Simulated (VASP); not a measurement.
Here is the system:

```yaml
crystal:
  lattice:
    - [11.12771, 0.00000, 0.00000]
    - [0.00000, 3.74402, 0.00000]
    - [0.00000, 0.00000, 4.61119]
  atoms:
    - { symbol: Ge, position: [0.12910, 0.25000, 0.11900] }
    - { symbol: Ge, position: [0.87090, 0.75000, 0.88100] }
    - { symbol: Ge, position: [0.37090, 0.75000, 0.61900] }
    - { symbol: Ge, position: [0.62910, 0.25000, 0.38100] }
    - { symbol: Se, position: [0.84928, 0.25000, 0.51547] }
    - { symbol: Se, position: [0.15072, 0.75000, 0.48453] }
    - { symbol: Se, position: [0.65072, 0.75000, 0.01547] }
    - { symbol: Se, position: [0.34928, 0.25000, 0.98453] }
```

These are PBEsol GGA, VASP's PBE PAW potentials (set 64) (plane waves; VASP 6.6.1) values and carry that method's errors. Numerical set-up: 300 eV cut-off, 2×4×3 Γ-centred mesh, Gaussian smearing of 0.010 eV, potentials Ge_d Se.

At this cut-off the stress carries a Pulay error, which pulls relaxed volumes low.

Question: Give the stress tensor in GPa (positive for a compressed cell).

Answer: 
```
-0.04   0.00   0.00
 0.00   1.05   0.00
 0.00   0.00  -0.82
```
The pressure is its mean diagonal, 0.06 GPa.

The structure comes from a computed database's GeSe entry; how it stands against other phases isn't given here. The cell was not relaxed at this level. The k-mesh is coarse (spacing up to 0.45 per Å, 2π included), so the numbers may not be converged in it.
